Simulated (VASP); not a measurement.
# KLiH2 (alpha-NaFeO2 type (invented)) (R-3m) in VASP: further runs, part 2 of 2

VASP 6.6.1. The steps go on from the part before.

### 4 Relaxation of the atoms, LDA (strain zz of -0.005)

INCAR

```
ALGO = Normal ; EDIFF = 1E-7
EDIFFG = -0.002 ; ENCUT = 520
GGA = CA ; IBRION = 2
ISIF = 2 ; ISMEAR = 0
LASPH = True ; LCHARG = False
LREAL = False ; LWAVE = False
NELM = 80 ; NSW = 50
PREC = Accurate ; SIGMA = 0.01
```

KPOINTS

```
k-points
0
Gamma
  6 6 6
```

POSCAR

```
KLiH2
1.0
    1.6565094900      0.9563862000      5.6261123218
   -1.6565094900      0.9563862000      5.6261123218
    0.0000000000     -1.9127724000      5.6261123218
Li K H
1 1 2
Direct
    0.0000000000      0.0000000000      0.0000000000
    0.5000000000      0.5000000000      0.5000000000
    0.2697434210      0.2697434210      0.2697434210
    0.7302565790      0.7302565790      0.7302565790
```

Potentials or basis: VASP PAW LDA potentials, release 64 (Li_sv, K_sv, H).

The run is started by

```console
$ cat potpaw_LDA.64/Li_sv/POTCAR potpaw_LDA.64/K_sv/POTCAR potpaw_LDA.64/H/POTCAR > POTCAR
$ mpirun -np 1 vasp_std > vasp.out
```

OUTCAR:

```text
EDIFF = 1E-7
   EDIFFG = -0.002
   ENCUT = 520
   GGA = CA
   IBRION = 2
   ISIF = 2
   ISMEAR = 0
   LASPH = True
   LREAL = False
   NELM = 80
   NSW = 50
   PREC = Accurate

 ion  position               nearest neighbor table
   1  0.000  0.000  0.000-
   2  0.500  0.500  0.500-
   3  0.270  0.270  0.270-
   4  0.730  0.730  0.730-

  LATTYP: Found a trigonal (rhomboedric) cell.
 ALAT       =     5.9423764700
 COS(alpha) =     0.8445833558

  Lattice vectors:

 A1 = (   1.6565094900,   0.9563862000,   5.6261123218)
 A2 = (  -1.6565094900,   0.9563862000,   5.6261123218)
 A3 = (   0.0000000000,  -1.9127724000,   5.6261123218)

Analysis of symmetry for initial positions (statically):
=====================================================================
 Subroutine PRICEL returns:
[... 342 lines left out ...]
 cond. band min:       2.3673633480   @ k =   0.0000   0.0000   0.0000
 fundamental gap:      2.8034079882
 Fermi energy:        -0.3892222013

 k-point     1 :       0.0000    0.0000    0.0000
  band No.  band energies     occupation
      1     -44.0730      2.00000
      2     -29.8393      2.00000
      3     -13.5610      2.00000
      4     -13.0383      2.00000
      5     -13.0383      2.00000
      6      -4.2452      2.00000
      7      -1.2070      2.00000
      8       2.3674      0.00000
      9       6.9632      0.00000
     10       6.9632      0.00000
     11       9.1458      0.00000
[... 309 lines left out ...]
 k-point    24 :      -0.3333    0.5000    0.1667
  band No.  band energies     occupation
      1     -44.0675      2.00000
      2     -29.6396      2.00000
      3     -14.1044      2.00000
      4     -13.4742      2.00000
      5     -13.2762      2.00000
      6      -1.9315      2.00000
      7      -0.7919      2.00000
      8       3.0823      0.00000
      9       4.2042      0.00000
     10       5.5472      0.00000
     11       6.0588      0.00000

 [... further k-points ...]
[... 5 lines left out ...]
  --------------------------------------------------------------------------------------
  -------------------------------------------------------------------------------------
  Total        0.0300254      0.0300254      0.1307980     -0.0000000     -0.0000000      0.0000000
  in kB        0.8995243      0.8995243      3.9185460     -0.0000000     -0.0000000      0.0000000
  external PRESSURE =       1.9058649 kB  Pullay stress =       0.0000000 kB
[... 19 lines left out ...]
  FREE ENERGIE OF THE ION-ELECTRON SYSTEM (eV)
  ---------------------------------------------------
  free  energy   TOTEN  =       -11.0707671324 eV

  energy  without entropy=      -11.0707671324  energy(sigma->0) =      -11.07076713

 reached required accuracy - stopping structural energy minimisation
```

CONTCAR:

```text
KLiH2
   1.00000000000000
     1.6565094899999999    0.9563862000000000    5.6261123218000000
    -1.6565094899999999    0.9563862000000000    5.6261123218000000
     0.0000000000000000   -1.9127723999999999    5.6261123218000000
  Li              K               H
     1     1     2
Direct
     0.0000000000000000    0.0000000000000000    0.0000000000000000
     0.5000000000000000    0.5000000000000000    0.5000000000000000
     0.2700720923666765    0.2700720923666765    0.2700720923666765
     0.7299279076333236    0.7299279076333236    0.7299279076333236

  0.00000000E+00  0.00000000E+00  0.00000000E+00
  0.00000000E+00  0.00000000E+00  0.00000000E+00
  0.00000000E+00  0.00000000E+00  0.00000000E+00
  0.00000000E+00  0.00000000E+00  0.00000000E+00
```

It took 98 s on 1 thread of Intel Xeon Platinum 8488C (Sapphire Rapids), shared host; peak memory 0.27 GiB.

Results:

| Quantity | Value |
| --- | --- |
| Free energy | -11.0708 eV |
| Energy gained by relaxing | 0.0 meV/atom |
| Ionic steps | 5 |
| Band gap on the k mesh | 2.80 eV, indirect (least direct gap 2.99 eV) |

Final structure:
```cif
data_structure
_symmetry_space_group_name_H-M 'P 1'
_symmetry_Int_Tables_number 1
_cell_length_a 5.9424
_cell_length_b 5.9424
_cell_length_c 5.9424
_cell_angle_alpha 32.373
_cell_angle_beta 32.373
_cell_angle_gamma 32.373
_cell_volume 53.48
loop_
_atom_site_label
_atom_site_type_symbol
_atom_site_fract_x
_atom_site_fract_y
_atom_site_fract_z
_atom_site_occupancy
Li1 Li 0.00000 0.00000 0.00000 1
K1 K 0.50000 0.50000 0.50000 1
H1 H 0.27007 0.27007 0.27007 1
H2 H 0.72993 0.72993 0.72993 1
```

Levels at points of the mesh, in eV from the valence-band top:
```tsv
k point	band 4	band 5	band 6	band 7	band 8	band 9	band 10	band 11
(0.00, 0.00, 0.00)	-12.60	-12.60	-3.81	-0.77	2.80	7.40	7.40	9.58
(0.50, 0.00, 0.00)	-12.86	-12.83	-1.81	0.00	2.99	4.50	5.56	7.63
(0.50, 0.50, 0.00)	-12.86	-12.84	-1.22	-0.75	2.88	4.69	6.03	8.11
(0.50, 0.50, 0.50)	-12.60	-12.60	-2.90	-2.29	4.18	7.36	7.36	8.71
```

Caveat: the cell differs from its parent crystal (strain zz of -0.005); the cutoff is under 1.25 times the usual one of these potentials, so pressure, stress and relaxed cells hold a basis-set (Pulay) error. A k mesh can miss the band edges.

### 5 Overview

| task | cell | k mesh | gap on the mesh (eV) | largest force (eV/Å) |
| --- | --- | --- | --- | --- |
| single point | a = 5.942 Å, angles 32.4°, 4 atoms | 6 × 6 × 6 | 2.81 | 0.01 |
| single point | a = 5.969 Å, angles 32.2°, 4 atoms | 9 × 9 × 9 | 2.82 | 0.01 |
| relaxation of the atoms | atoms relaxed from a = 5.942 Å, angles 32.4°, 4 atoms | 6 × 6 × 6 | 2.80 | - |

Alike in all rows: level LDA; potentials or basis VASP PAW LDA potentials, release 64 (Li_sv, K_sv, H); no spin polarisation; cutoff (eV) 520; smearing gaussian 0.01 eV.

Caveats: the cutoff is under 1.25 times the usual one of these potentials, so pressure, stress and relaxed cells hold a basis-set (Pulay) error.

Total energies depend on the potentials used, so only differences within one code and one set of settings carry meaning.
